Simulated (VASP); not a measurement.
All values below come from LDA (Ceperley-Alder, Perdew-Zunger), VASP's LDA PAW potentials (set 64) (plane waves; VASP 6.6.1).

Input for VASP

KPOINTS:
```
Regular mesh
0
Gamma
 5 7 7
```

**INCAR**
```
NSW = 30
LCHARG = .False.
LWAVE = .False.
PREC = Accurate
EDIFF = 1E-6   ! SCF stop (eV)
EDIFFG = -0.01   ! ionic stop
ENCUT = 620   ! plane-wave cut-off (eV)
LREAL = .False.
SIGMA = 0.05
ISMEAR = 0
ISIF = 3   ! ions, shape and volume
LASPH = .True.   ! aspherical one-centre terms
LATTICE_CONSTRAINTS = .FALSE. .FALSE. .TRUE.
SYSTEM = GaN
IBRION = 2   ! conjugate gradients
ALGO = Normal   ! blocked Davidson
NELM = 100   ! most electronic steps
LMAXMIX = 4
```

**POSCAR**
```
GaN
1
    4.4633921438     0.0000000000     0.0000000000
    0.0000000000     3.1571594194     0.0000000000
    0.0000000000     0.0000000000     3.1571594194
Ga N
2 2
Direct
  0.0000000000   0.0000000000   0.0000000000
  0.5000000000   0.5000000000   0.5000000000
  0.2500000000   0.0000000000   0.5000000000
  0.7500000000   0.5000000000   0.0000000000
```

POTCAR, in this order: Ga_d N (LDA.64 set). Program: vasp_std.

The run wrote:

### OSZICAR
```
       N       E                     dE             d eps       ncg     rms          rms(c)
DAV:   1     0.278411850595E+03    0.27841E+03   -0.20628E+04  1446   0.337E+03
DAV:   2     0.292483537233E+01   -0.27549E+03   -0.26679E+03  1462   0.542E+02
DAV:   3    -0.307341860010E+02   -0.33659E+02   -0.33352E+02  1512   0.155E+02
DAV:   4    -0.320005662709E+02   -0.12664E+01   -0.12614E+01  1800   0.313E+01
DAV:   5    -0.320222316606E+02   -0.21665E-01   -0.21652E-01  1520   0.361E+00    0.107E+01
DAV:   6    -0.279030682019E+02    0.41192E+01   -0.15300E+01  2396   0.598E+01    0.316E+00
DAV:   7    -0.279492165664E+02   -0.46148E-01   -0.15144E+00  1392   0.990E+00    0.256E+00
DAV:   8    -0.279122050719E+02    0.37011E-01   -0.32962E-01  2288   0.769E+00    0.998E-01
DAV:   9    -0.278882244513E+02    0.23981E-01   -0.11621E-01  2312   0.572E+00    0.298E-01
DAV:  10    -0.278892546891E+02   -0.10302E-02   -0.57855E-03  1590   0.844E-01    0.110E-01
DAV:  11    -0.278888328842E+02    0.42180E-03   -0.21316E-03  2176   0.889E-01    0.163E-02
DAV:  12    -0.278888565254E+02   -0.23641E-04   -0.23463E-04  1344   0.113E-01    0.177E-02
DAV:  13    -0.278888530091E+02    0.35163E-05   -0.75220E-05  2156   0.136E-01    0.192E-02
DAV:  14    -0.278888504634E+02    0.25457E-05   -0.13598E-05  2096   0.460E-02    0.641E-03
DAV:  15    -0.278888503407E+02    0.12263E-06   -0.14963E-06   828   0.117E-02
   1 F= -.27888850E+02 E0= -.27888850E+02  d E =-.278889E+02
       N       E                     dE             d eps       ncg     rms          rms(c)
DAV:   1    -0.278892886209E+02   -0.43816E-03   -0.63171E-03  1920   0.143E+00    0.100E-01
DAV:   2    -0.278892847772E+02    0.38437E-05   -0.79912E-04  1868   0.582E-01    0.478E-02
DAV:   3    -0.278894063996E+02   -0.12162E-03   -0.10204E-04  2370   0.233E-01    0.125E-02
DAV:   4    -0.278894823110E+02   -0.75911E-04   -0.28596E-05  1730   0.589E-02    0.296E-03
DAV:   5    -0.278894907995E+02   -0.84885E-05   -0.22534E-06  1108   0.193E-02    0.234E-03
DAV:   6    -0.278894983927E+02   -0.75932E-05   -0.55653E-07   678   0.653E-03    0.120E-03
DAV:   7    -0.278895001160E+02   -0.17233E-05   -0.20788E-07   678   0.642E-03    0.290E-04
DAV:   8    -0.278895001058E+02    0.10257E-07   -0.41509E-08   678   0.284E-03
   2 F= -.27889500E+02 E0= -.27889500E+02  d E =-.649765E-03
```

**OUTCAR**
```
------------------------ aborting loop because EDIFF is reached ----------------------------------------
  FORCE on cell =-STRESS in cart. coord.  units (eV):
  Direction    XX          YY          ZZ          XY          YZ          ZX
  --------------------------------------------------------------------------------------
  Total       -0.0170823     -0.0313730     -0.0313198      0.0000000      0.0000000      0.0000000
  in kB       -0.6156963     -1.1307751     -1.1288591      0.0000000      0.0000000      0.0000000
  external PRESSURE =      -0.9584435 kB  Pullay stress =       0.0000000 kB
  volume of cell :       44.45
      direct lattice vectors                 reciprocal lattice vectors
     4.463392144  0.000000000  0.000000000     0.224044845  0.000000000  0.000000000
     0.000000000  3.157159419  0.000000000     0.000000000  0.316740420  0.000000000
     0.000000000  0.000000000  3.154483509     0.000000000  0.000000000  0.317009107
  FREE ENERGIE OF THE ION-ELECTRON SYSTEM (eV)
  ---------------------------------------------------
  free  energy   TOTEN  =       -27.8895001058 eV

  energy  without entropy=      -27.8895001058  energy(sigma->0) =      -27.88950011

 reached required accuracy - stopping structural energy minimisation
```
(Selected blocks of OUTCAR.)

File CONTCAR:
```
GaN
   1.00000000000000
     4.4633921438000002    0.0000000000000000    0.0000000000000000
     0.0000000000000000    3.1571594194000001    0.0000000000000000
     0.0000000000000000    0.0000000000000000    3.1544835089345034
  Ga              N
     2     2
Direct
     1.0000000000000000    1.0000000000000000    0.0000000000000000
     0.5000000000000000    0.5000000000000000    0.5000000000000000
     0.2500000000000000    1.0000000000000000    0.5000000000000000
     0.7500000000000000    0.5000000000000000    0.0000000000000000
```

The compound is GaN in the zinc blende structure, a metastable form; wurtzite is the usual one. This is a bulk cell without vacuum that stands for a (110) film: the first two lattice vectors are held at an in-plane strain of +0 % and +0 %, and only the third may change its length. In an unstrained cubic crystal the third vector should stay as long as the second, so its slight shortening here, and the small drop in energy with it, are numerical artefacts and no property of GaN. Symmetry was kept, so distortions that lower it aren't found.
